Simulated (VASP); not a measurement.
Relaxed, unreconstructed slabs of CoSi$_{2}$ (fluorite). These are PBE GGA, VASP's PBE PAW potentials (set 64) (plane waves; VASP) values and carry that method's errors.

Slab and bulk use different k-meshes, so the surface energy is good to a few per cent at best.

Order the faces (110) [18 atoms], (111) [15 atoms] by surface energy, lowest first.

(111) [15 atoms] (1.45 J/m²), (110) [18 atoms] (1.66 J/m²)

And what are their work functions?

(110) [18 atoms] 4.85 eV, (111) [15 atoms] 5.08 eV.

Runs of the series that failed, ran out of time, didn't relax or are held back are left out, and each face is given by its thickest slab.

The cell is a thin slab with vacuum, built from CoSi2 (fluorite).
